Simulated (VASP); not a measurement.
Calculation: PBE GGA, VASP's PBE PAW potentials (set 64) (plane waves; VASP).

Input for VASP

File KPOINTS:
```
K-points
0
Gamma
1 1 1
0 0 0
```

### POSCAR
```
C35Si37
1
    4.6409808259    -8.0384148410     0.0000000000
    4.6409808259     8.0384148410     0.0000000000
    0.0000000000     0.0000000000    10.1276834097
Si C
37 35
Direct
  0.0000000000   0.0000000000   0.0000000000
  0.0000000000   0.0000000000   0.5000000000
  0.2222220000   0.1111110000   0.7501800000
  0.1111110000   0.2222220000   0.2501800000
  0.0000000000   0.3333330000   0.0000000000
  0.0000000000   0.3333330000   0.5000000000
  0.2222220000   0.4444440000   0.7501800000
  0.1111110000   0.5555560000   0.2501800000
  0.0000000000   0.6666670000   0.0000000000
  0.0000000000   0.6666670000   0.5000000000
  0.2222220000   0.7777780000   0.7501800000
  0.1111110000   0.8888890000   0.2501800000
  0.3333330000   0.0000000000   0.0000000000
  0.3333330000   0.0000000000   0.5000000000
  0.5555560000   0.1111110000   0.7501800000
  0.4444440000   0.2222220000   0.2501800000
  0.3333330000   0.3333330000   0.0000000000
  0.3300310000   0.3332480000   0.4969770000
  0.5564400000   0.4404130000   0.7549570000
  0.4444440000   0.5555560000   0.2501800000
  0.5604970000   0.4439870000   0.5632650000
  0.3333330000   0.6666670000   0.0000000000
  0.3333330000   0.6666670000   0.5000000000
  0.5555560000   0.7777780000   0.7501800000
  0.4444440000   0.8888890000   0.2501800000
  0.6666670000   0.0000000000   0.0000000000
  0.6666670000   0.0000000000   0.5000000000
  0.8888890000   0.1111110000   0.7501800000
  0.7777780000   0.2222220000   0.2501800000
  0.6666670000   0.3333330000   0.0000000000
  0.6673560000   0.3282370000   0.4960720000
  0.8888890000   0.4444440000   0.7501800000
  0.7777780000   0.5555560000   0.2501800000
  0.6666670000   0.6666670000   0.0000000000
  0.6620530000   0.6634980000   0.5002680000
  0.8888890000   0.7777780000   0.7501800000
  0.7777780000   0.8888890000   0.2501800000
  0.0000000000   0.0000000000   0.8121600000
  0.0000000000   0.0000000000   0.3121600000
  0.2185570000   0.1135390000   0.5656620000
  0.1111110000   0.2222220000   0.0632900000
  0.0000000000   0.3333330000   0.8121600000
  0.0000000000   0.3333330000   0.3121600000
  0.2160780000   0.4405860000   0.5642800000
  0.1111110000   0.5555560000   0.0632900000
  0.0000000000   0.6666670000   0.8121600000
  0.0000000000   0.6666670000   0.3121600000
  0.2222220000   0.7777780000   0.5632900000
  0.1111110000   0.8888890000   0.0632900000
  0.3333330000   0.0000000000   0.8121600000
  0.3333330000   0.0000000000   0.3121600000
  0.5524790000   0.1052940000   0.5598400000
  0.4444440000   0.2222220000   0.0632900000
  0.3282700000   0.3277070000   0.8157270000
  0.3381960000   0.3328560000   0.3101390000
  0.4444440000   0.5555560000   0.0632900000
  0.3333330000   0.6666670000   0.8121600000
  0.3333330000   0.6666670000   0.3121600000
  0.5550960000   0.7745370000   0.5646560000
  0.4444440000   0.8888890000   0.0632900000
  0.6666670000   0.0000000000   0.8121600000
  0.6666670000   0.0000000000   0.3121600000
  0.8888890000   0.1111110000   0.5632900000
  0.7777780000   0.2222220000   0.0632900000
  0.6648630000   0.3314210000   0.8160910000
  0.6715880000   0.3350280000   0.3133510000
  0.8838100000   0.4397160000   0.5667340000
  0.7777780000   0.5555560000   0.0632900000
  0.6608320000   0.6652390000   0.8090590000
  0.6611140000   0.6624310000   0.3158810000
  0.8903860000   0.7744750000   0.5674100000
  0.7777780000   0.8888890000   0.0632900000
```

**INCAR**
```
# general
SYSTEM = C35Si37
PREC   = Normal
ENCUT  = 400
LREAL  = Auto   # projection in real space or not
LASPH  = .TRUE.   # aspherical one-centre terms
ISYM   = 0
NELECT = 286.0

# electronic loop
EDIFF  = 1E-5   # SCF stop (eV)
NELM   = 100
NELMIN = 4
ALGO   = Fast   # Davidson, then RMM-DIIS

# smearing
ISMEAR = 0
SIGMA  = 0.05   # width (eV)

# functional
GGA    = PE   # PBE

# ions
IBRION = 2   # conjugate gradients
NSW    = 60   # most ionic steps
ISIF   = 2   # forces and stress, cell fixed
EDIFFG = -0.03   # ionic stop

# output
LWAVE  = .TRUE.
LCHARG = .FALSE.
```

POTCAR, in this order: Si C (PBE.64 set). Program: vasp_gam.

The resulting files:

OUTCAR:
```
 ion  position               nearest neighbor table
   1  0.000  0.000  0.000-  41 1.90  72 1.90  49 1.90  38 1.90  17 3.09  34 3.09  13 3.09   5 3.09
                            26 3.09   9 3.09   3 3.10  36 3.10  28 3.10   4 3.10  37 3.10  12 3.10
   2  0.000  0.000  0.500-  40 1.88  63 1.90  39 1.90  71 1.94  18 3.08  10 3.09  14 3.09   6 3.09
                            27 3.09   4 3.10  37 3.10  12 3.10  36 3.10   3 3.10  28 3.10  35 3.13
   3  0.222  0.111  0.750-  54 1.86  40 1.87  38 1.89  50 1.89  19 3.08  36 3.09   7 3.09  28 3.09
                            11 3.09  15 3.09  17 3.10   1 3.10  13 3.10   2 3.10  14 3.10  18 3.12
   4  0.111  0.222  0.250-  41 1.89  39 1.89  43 1.89  55 1.92  18 3.06  37 3.09  16 3.09  29 3.09
                            12 3.09  20 3.09   8 3.09   2 3.10   6 3.10   1 3.10  17 3.10   5 3.10
   5  0.000  0.333  0.000-  64 1.90  41 1.90  45 1.90  42 1.90  26 3.09   1 3.09  30 3.09  17 3.09
                            22 3.09   9 3.09  28 3.10   7 3.10  32 3.10  29 3.10   4 3.10   8 3.10
   6  0.000  0.333  0.500-  44 1.85  63 1.90  43 1.90  67 1.91  18 3.06  31 3.06  27 3.09   2 3.09
                            23 3.09  10 3.09  29 3.10   4 3.10   8 3.10   7 3.10  28 3.10  32 3.10
   7  0.222  0.444  0.750-  44 1.88  42 1.89  57 1.89  54 1.91  28 3.09   3 3.09  32 3.09  24 3.09
                            11 3.09   5 3.10  17 3.10  22 3.10   6 3.10  23 3.10  18 3.11  19 3.12
   8  0.111  0.556  0.250-  45 1.89  58 1.89  47 1.89  43 1.89  25 3.09  20 3.09  12 3.09  33 3.09
                            29 3.09   4 3.09  23 3.10  10 3.10   6 3.10  22 3.10   9 3.10   5 3.10
   9  0.000  0.667  0.000-  68 1.90  49 1.90  45 1.90  46 1.90  13 3.09  22 3.09  34 3.09   1 3.09
                            30 3.09   5 3.09  11 3.10  36 3.10  32 3.10  12 3.10  33 3.10   8 3.10
  10  0.000  0.667  0.500-  71 1.88  48 1.90  47 1.90  67 1.95  14 3.09   2 3.09  23 3.09   6 3.09
                            12 3.10  33 3.10   8 3.10  11 3.10  36 3.10  32 3.10  31 3.12  35 3.12
  11  0.222  0.778  0.750-  48 1.89  46 1.89  50 1.89  57 1.89   3 3.09  36 3.09  32 3.09  15 3.09
                             7 3.09  24 3.09   9 3.10  13 3.10  22 3.10  14 3.10  10 3.10  23 3.10
  12  0.111  0.889  0.250-  49 1.89  47 1.89  51 1.89  39 1.89  16 3.09  33 3.09  25 3.09   8 3.09
                             4 3.09  37 3.09  10 3.10  14 3.10   2 3.10  13 3.10   9 3.10   1 3.10
...
```

**OSZICAR**
```
...
RMM:   4    -0.542592743660E+03    0.82268E-02   -0.73105E-02   360   0.511E-01    0.866E-01
RMM:   5    -0.542584928813E+03    0.78148E-02   -0.21958E-02   361   0.281E-01    0.426E-01
RMM:   6    -0.542583968817E+03    0.96000E-03   -0.84855E-03   365   0.177E-01    0.161E-01
RMM:   7    -0.542584064150E+03   -0.95333E-04   -0.17811E-03   374   0.844E-02    0.936E-02
RMM:   8    -0.542584027738E+03    0.36412E-04   -0.39742E-04   367   0.384E-02    0.588E-02
RMM:   9    -0.542583992685E+03    0.35053E-04   -0.85784E-05   338   0.185E-02    0.130E-02
RMM:  10    -0.542583995918E+03   -0.32331E-05   -0.30569E-05   253   0.102E-02
   5 F= -.54258400E+03 E0= -.54255888E+03  d E =-.393939E+00
       N       E                     dE             d eps       ncg     rms          rms(c)
DAV:   1    -0.542594534068E+03   -0.10541E-01   -0.12397E+00   392   0.275E+00    0.392E-01
RMM:   2    -0.542596097892E+03   -0.15638E-02   -0.26868E-02   360   0.370E-01    0.402E-01
RMM:   3    -0.542594494871E+03    0.16030E-02   -0.41881E-03   361   0.142E-01    0.161E-01
RMM:   4    -0.542594018400E+03    0.47647E-03   -0.14843E-03   360   0.727E-02    0.575E-02
RMM:   5    -0.542594041171E+03   -0.22770E-04   -0.45947E-04   365   0.405E-02    0.522E-02
RMM:   6    -0.542594017238E+03    0.23933E-04   -0.93146E-05   349   0.189E-02    0.207E-02
RMM:   7    -0.542594015058E+03    0.21799E-05   -0.28196E-05   243   0.100E-02
   6 F= -.54259402E+03 E0= -.54256891E+03  d E =-.403958E+00
       N       E                     dE             d eps       ncg     rms          rms(c)
DAV:   1    -0.542694551456E+03   -0.10053E+00   -0.15307E+01   368   0.972E+00    0.116E+00
RMM:   2    -0.542705258816E+03   -0.10707E-01   -0.30555E-01   360   0.132E+00    0.569E-01
RMM:   3    -0.542705799004E+03   -0.54019E-03   -0.49728E-02   361   0.504E-01    0.646E-01
RMM:   4    -0.542700644538E+03    0.51545E-02   -0.11676E-02   360   0.219E-01    0.216E-01
RMM:   5    -0.542700453825E+03    0.19071E-03   -0.48633E-03   365   0.134E-01    0.948E-02
RMM:   6    -0.542700541670E+03   -0.87846E-04   -0.10426E-03   377   0.634E-02    0.843E-02
RMM:   7    -0.542700473594E+03    0.68076E-04   -0.19710E-04   363   0.287E-02    0.325E-02
RMM:   8    -0.542700482130E+03   -0.85363E-05   -0.13070E-04   357   0.191E-02    0.105E-02
RMM:   9    -0.542700479243E+03    0.28870E-05   -0.30227E-05   244   0.101E-02
   7 F= -.54270048E+03 E0= -.54267490E+03  d E =-.106464E+00
       N       E                     dE             d eps       ncg     rms          rms(c)
DAV:   1    -0.542700503823E+03   -0.21693E-04   -0.40145E-03   424   0.157E-01    0.188E-02
RMM:   2    -0.542700507932E+03   -0.41088E-05   -0.90945E-05   358   0.223E-02    0.888E-03
RMM:   3    -0.542700508506E+03   -0.57350E-06   -0.15521E-05   216   0.874E-03    0.987E-03
RMM:   4    -0.542700507415E+03    0.10907E-05   -0.31476E-06   205   0.352E-03
   8 F= -.54270051E+03 E0= -.54267493E+03  d E =-.106492E+00
       N       E                     dE             d eps       ncg     rms          rms(c)
DAV:   1    -0.542722666925E+03   -0.22158E-01   -0.26296E+00   368   0.409E+00    0.520E-01
RMM:   2    -0.542726112398E+03   -0.34455E-02   -0.52794E-02   360   0.527E-01    0.536E-01
RMM:   3    -0.542723075156E+03    0.30372E-02   -0.93323E-03   362   0.208E-01    0.219E-01
RMM:   4    -0.542722259137E+03    0.81602E-03   -0.31520E-03   361   0.106E-01    0.100E-01
RMM:   5    -0.542722353813E+03   -0.94676E-04   -0.10226E-03   365   0.593E-02    0.108E-01
RMM:   6    -0.542722231263E+03    0.12255E-03   -0.27643E-04   369   0.310E-02    0.303E-02
RMM:   7    -0.542722229368E+03    0.18949E-05   -0.76104E-05   338   0.167E-02
   9 F= -.54272223E+03 E0= -.54269631E+03  d E =-.217220E-01
       N       E                     dE             d eps       ncg     rms          rms(c)
DAV:   1    -0.542722427836E+03   -0.19657E-03   -0.27509E-02   424   0.417E-01    0.529E-02
RMM:   2    -0.542722465111E+03   -0.37275E-04   -0.55873E-04   360   0.541E-02    0.557E-02
RMM:   3    -0.542722435338E+03    0.29773E-04   -0.10440E-04   363   0.216E-02    0.232E-02
RMM:   4    -0.542722427103E+03    0.82348E-05   -0.34723E-05   258   0.110E-02
  10 F= -.54272243E+03 E0= -.54269648E+03  d E =-.219197E-01
       N       E                     dE             d eps       ncg     rms          rms(c)
DAV:   1    -0.542729692176E+03   -0.72568E-02   -0.97563E-01   368   0.248E+00    0.310E-01
RMM:   2    -0.542730778557E+03   -0.10864E-02   -0.18879E-02   360   0.317E-01    0.291E-01
RMM:   3    -0.542729918544E+03    0.86001E-03   -0.34473E-03   366   0.125E-01    0.138E-01
RMM:   4    -0.542729584922E+03    0.33362E-03   -0.11340E-03   361   0.636E-02    0.529E-02
RMM:   5    -0.542729587898E+03   -0.29758E-05   -0.40354E-04   367   0.375E-02    0.222E-02
RMM:   6    -0.542729594934E+03   -0.70367E-05   -0.63718E-05   302   0.161E-02
  11 F= -.54272959E+03 E0= -.54270339E+03  d E =-.716783E-02
       N       E                     dE             d eps       ncg     rms          rms(c)
DAV:   1    -0.542729616980E+03   -0.29082E-04   -0.38873E-03   424   0.156E-01    0.218E-02
RMM:   2    -0.542729623657E+03   -0.66771E-05   -0.93385E-05   359   0.227E-02    0.191E-02
RMM:   3    -0.542729620849E+03    0.28077E-05   -0.16177E-05   214   0.882E-03    0.109E-02
RMM:   4    -0.542729619416E+03    0.14333E-05   -0.47248E-06   207   0.413E-03
  12 F= -.54272962E+03 E0= -.54270341E+03  d E =-.719231E-02
       N       E                     dE             d eps       ncg     rms          rms(c)
DAV:   1    -0.542732027733E+03   -0.24069E-02   -0.26291E-01   376   0.129E+00    0.165E-01
RMM:   2    -0.542732444451E+03   -0.41672E-03   -0.56755E-03   360   0.175E-01    0.156E-01
RMM:   3    -0.542732243690E+03    0.20076E-03   -0.11513E-03   374   0.698E-02    0.782E-02
RMM:   4    -0.542732144605E+03    0.99085E-04   -0.24550E-04   360   0.319E-02    0.349E-02
RMM:   5    -0.542732147733E+03   -0.31280E-05   -0.16010E-04   360   0.231E-02    0.297E-02
RMM:   6    -0.542732140142E+03    0.75903E-05   -0.30494E-05   249   0.110E-02
  13 F= -.54273214E+03 E0= -.54270583E+03  d E =-.252073E-02
       N       E                     dE             d eps       ncg     rms          rms(c)
DAV:   1    -0.542732180544E+03   -0.32811E-04   -0.68130E-03   416   0.209E-01    0.287E-02
RMM:   2    -0.542732195840E+03   -0.15296E-04   -0.18377E-04   360   0.317E-02    0.263E-02
RMM:   3    -0.542732191006E+03    0.48339E-05   -0.33998E-05   250   0.124E-02    0.146E-02
RMM:   4    -0.542732188081E+03    0.29251E-05   -0.67094E-06   213   0.518E-03
  14 F= -.54273219E+03 E0= -.54270587E+03  d E =-.256867E-02
       N       E                     dE             d eps       ncg     rms          rms(c)
DAV:   1    -0.542733051751E+03   -0.86075E-03   -0.12411E-01   368   0.878E-01    0.113E-01
RMM:   2    -0.542733223175E+03   -0.17142E-03   -0.25022E-03   360   0.114E-01    0.116E-01
RMM:   3    -0.542733094040E+03    0.12913E-03   -0.47822E-04   371   0.450E-02    0.490E-02
RMM:   4    -0.542733053489E+03    0.40551E-04   -0.14438E-04   360   0.230E-02    0.198E-02
RMM:   5    -0.542733057336E+03   -0.38467E-05   -0.49912E-05   285   0.132E-02
  15 F= -.54273306E+03 E0= -.54270675E+03  d E =-.869255E-03
       N       E                     dE             d eps       ncg     rms          rms(c)
DAV:   1    -0.542733056048E+03   -0.25592E-05   -0.43096E-04   416   0.510E-02    0.106E-02
RMM:   2    -0.542733057423E+03   -0.13742E-05   -0.14145E-05   201   0.846E-03    0.856E-03
RMM:   3    -0.542733057256E+03    0.16640E-06   -0.28899E-06   194   0.354E-03    0.594E-03
RMM:   4    -0.542733057080E+03    0.17655E-06   -0.38905E-07    94   0.171E-03
  16 F= -.54273306E+03 E0= -.54270669E+03  d E =-.868999E-03
```

OUTCAR:
```
------------------------ aborting loop because EDIFF is reached ----------------------------------------
  FORCE on cell =-STRESS in cart. coord.  units (eV):
  Direction    XX          YY          ZZ          XY          YZ          ZX
  --------------------------------------------------------------------------------------
  Total       -5.4895272     -0.4314475    -11.0766996     -1.1645234     -0.0805397     -0.0443660
  in kB      -11.6392561     -0.9147834    -23.4855459     -2.4690991     -0.1707656     -0.0940676
  external PRESSURE =     -12.0131951 kB  Pullay stress =       0.0000000 kB
  volume of cell :      755.65
      direct lattice vectors                 reciprocal lattice vectors
     4.640980826 -8.038414841  0.000000000     0.107735847 -0.062201318  0.000000000
     4.640980826  8.038414841  0.000000000     0.107735847  0.062201318  0.000000000
     0.000000000  0.000000000 10.127683410     0.000000000  0.000000000  0.098739263
  FREE ENERGIE OF THE ION-ELECTRON SYSTEM (eV)
  ---------------------------------------------------
  free  energy   TOTEN  =      -542.7330570796 eV

  energy  without entropy=     -542.6803242697  energy(sigma->0) =     -542.70669067

 reached required accuracy - stopping structural energy minimisation
```
(Selected blocks of OUTCAR.)

File CONTCAR:
```
C35Si37
   1.00000000000000
     4.6409808258999998   -8.0384148409999998    0.0000000000000000
     4.6409808258999998    8.0384148409999998    0.0000000000000000
     0.0000000000000000    0.0000000000000000   10.1276834096999995
  Si              C
    37    35
Direct
     0.9998400043123986    0.9993361811317280    0.9998661916737579
     0.9983952787271255    0.0007284421402026    0.4988717011456777
     0.2217470170334789    0.1105844159024171    0.7537141165345731
     0.1063031173351299    0.2196297926319583    0.2463225970120143
     0.9998217221375412    0.3328679632655459    0.9996130942666660
     0.9988775581112267    0.3317333366054274    0.4994643491695592
     0.2215743703743663    0.4436025546542580    0.7532944787411970
     0.1109655256784844    0.5553493158483792    0.2498727949370289
     0.9999965142990241    0.6662938768764356    0.0004686863697116
     0.0010496827283478    0.6665151489178429    0.4993244467836032
     0.2216540315796196    0.7772210669333791    0.7510655882958452
     0.1111405284590475    0.8881565290167857    0.2498965198468261
     0.3330291168162997    0.9994206382219524    0.0005097394568980
     0.3324662865524350    0.9982524435048002    0.4992610667643766
     0.5553315122250638    0.1102875527214417    0.7534681295210790
     0.4431341602700894    0.2191957516561343    0.2492243871600106
     0.3304004928620230    0.3314462422951640    0.0057478402348578
     0.2995970281896936    0.3181058963560076    0.4865951422216158
     0.5551823210152920    0.4433586437430151    0.7819048013649523
     0.4424731567394643    0.5565575170204512    0.2489183444333114
     0.5551863035812511    0.4416689461876366    0.5664144035945388
     0.3329259903712364    0.6664425523048518    0.0003965551781162
     0.3314660042115875    0.6671814738758970    0.4993067061298816
     0.5551265714226548    0.7770043809868258    0.7535159613020848
     0.4438693252092202    0.8884199696738764    0.2497838690652894
     0.6663349956103732    0.9993722712470470    0.9996759211229008
     0.6677914976017290    0.0003426509008240    0.4991874707778632
     0.8884130708121141    0.1102877667738841    0.7521884118108019
     0.7799318045020099    0.2194592574189191    0.2462815319864324
     0.6678680816333873    0.3312312905937558    0.0057592717010403
     0.6834879841192327    0.3168786894035723    0.4868917891035018
     0.8884395036778969    0.4433618804067582    0.7532379263280279
     0.7803546408957686    0.5559919878522339    0.2490734522644529
     0.6676028503869043    0.6685849371921506    0.0057101110833500
     0.6816261790981679    0.6993115862730082    0.4864381144180536
     0.8882409175366368    0.7769233950258795    0.7537537359174864
     0.7797694982520409    0.8929141845600735    0.2464110847958798
     0.9994615622296088    0.9992706239235215    0.8129795416939408
     0.9997784660052871    0.9992921077518506    0.3128413746568598
     0.2194559145418018    0.1075836673888367    0.5633117226390127
     0.1075641576418525    0.2200243531145317    0.0615036974742251
     0.9995785253711977    0.3324820523518995    0.8128494563066267
     0.9998416070377291    0.3326618031005392    0.3129623903779727
     0.2183341011931964    0.4450528499667722    0.5630717906544015
     0.1107339670953257    0.5548937586241541    0.0614182349411325
     0.9993078113925076    0.6657896217552626    0.8125603782940622
     0.9999698217404704    0.6662566435685524    0.3132104300149787
     0.2216088409941720    0.7777659206827583    0.5619871297099512
     0.1107944250966252    0.8884521769462991    0.0614645079460460
     0.3330008892599571    0.9995940385909617    0.8125740865551304
     0.3330639043066159    0.9994769524347215    0.3131914427495213
     0.5544730887800541    0.1060307677453771    0.5631665626964198
     0.4439882342265268    0.2212562745212374    0.0624537458911927
     0.3277072157964040    0.3302174505960760    0.8207530318078780
     0.3291868091728887    0.3310252733670125    0.3059724582136408
     0.4437266601262670    0.5554223672772546    0.0623565332713879
     0.3328527177310412    0.6659556691345576    0.8124758191157173
     0.3329161700366522    0.6665219854596330    0.3132003264317504
     0.5537924378331444    0.7794532306207157    0.5631688627819011
     0.4443815942399525    0.8886013569282011    0.0613450822366355
     0.6662940790589770    0.9991410396541477    0.8128926351407750
     0.6664415213326035    0.9991668490254318    0.3128726719143765
     0.8884166310786317    0.1104356549510589    0.5623446856464600
     0.7793383613020315    0.2199351059264123    0.0613636971965407
     0.6688726750070082    0.3299036533229869    0.8208518600842261
     0.6687492926445856    0.3304229312003841    0.3055937984365717
     0.8932655056728379    0.4445314335330419    0.5630415228169675
     0.7781364582819449    0.5552860503078366    0.0623992341948935
     0.6686470326569498    0.6710086403752545    0.8207194436385028
     0.6680620622560637    0.6694687309790575    0.3062152512286348
     0.8909133345897905    0.7788114561642321    0.5633637152149673
     0.7791284799009213    0.8914459785889113    0.0616315455134368
```

At this cut-off the stress carries a Pulay error, which pulls relaxed volumes low. The cell is charged, with a uniform compensating background. The supercell is sampled at Γ alone, which is coarse: total energies, pressure and levels can be off, energies of defects by several tenths of an eV.

The cell is a supercell with a defect, built from SiC (4h): Si_C, charge +2. The run is not spin-polarised, so no state with unpaired spins was tried.
